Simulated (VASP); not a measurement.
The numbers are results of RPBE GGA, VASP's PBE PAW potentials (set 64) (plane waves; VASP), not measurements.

Input for VASP

File KPOINTS:
```
Automatic mesh
0
Gamma
6 6 3
0 0 0
```

### INCAR
```
NELM=100   ! most electronic steps
EDIFFG=-0.01
LWAVE=.False.
NSW=30
SYSTEM=CdI2
LASPH=.True.   ! aspherical one-centre terms
GGA=RP   ! RPBE
ALGO=Normal   ! blocked Davidson
LMAXMIX=4   ! l cut-off of mixed one-centre charges
ISMEAR=0   ! Gaussian
ENCUT=520
PREC=Accurate
SIGMA=0.05
LREAL=.False.   ! projection in real space or not
ISIF=4   ! ions and shape, fixed volume
LCHARG=.False.
IBRION=2
EDIFF=1E-7   ! SCF stop (eV)
```

POSCAR:
```
CdI2
1
    2.2416481259    -3.8826487765     0.0000000000
    2.2416481259     3.8826487765     0.0000000000
    0.0000000000     0.0000000000     8.5856315380
Cd I
1 2
Direct
  0.0000000000   0.0000000000   0.0000000000
  0.3333330000   0.6666670000   0.2024856049
  0.6666670000   0.3333330000   0.7975143951
```

POTCAR, in this order: Cd I (PBE.64 set). Program: vasp_std.

Without a dispersion term in the relaxation, distances and binding between the weakly bound layers, chains or molecules are unreliable, and so is what depends on them.

### Question
What does the run give for the energy per atom (σ→0)?

### Answer

```
Quantity                       Result
---------------------  --------------
energy per atom (σ→0)  -1595 meV/atom
```

OSZICAR:
```
...
DAV:   3    -0.478571148776E+01    0.74159E-03   -0.90341E-04   674   0.232E-01    0.692E-02
DAV:   4    -0.478555761205E+01    0.15388E-03   -0.28897E-04   721   0.123E-01    0.205E-02
DAV:   5    -0.478551724267E+01    0.40369E-04   -0.40192E-05   748   0.413E-02    0.888E-03
DAV:   6    -0.478550391169E+01    0.13331E-04   -0.12153E-05   762   0.155E-02    0.336E-03
DAV:   7    -0.478550106062E+01    0.28511E-05   -0.28222E-06   756   0.894E-03    0.207E-03
DAV:   8    -0.478550054389E+01    0.51673E-06   -0.95524E-07   763   0.510E-03    0.511E-04
DAV:   9    -0.478550052637E+01    0.17514E-07   -0.21404E-08   506   0.952E-04
   7 F= -.47855005E+01 E0= -.47855005E+01  d E =-.103275E-02
```

The compound is CdI2 in the 1T layered structure. This cell is one point of a volume scan, at 1.03 of the reference volume. Symmetry was kept, so distortions that lower it aren't found.
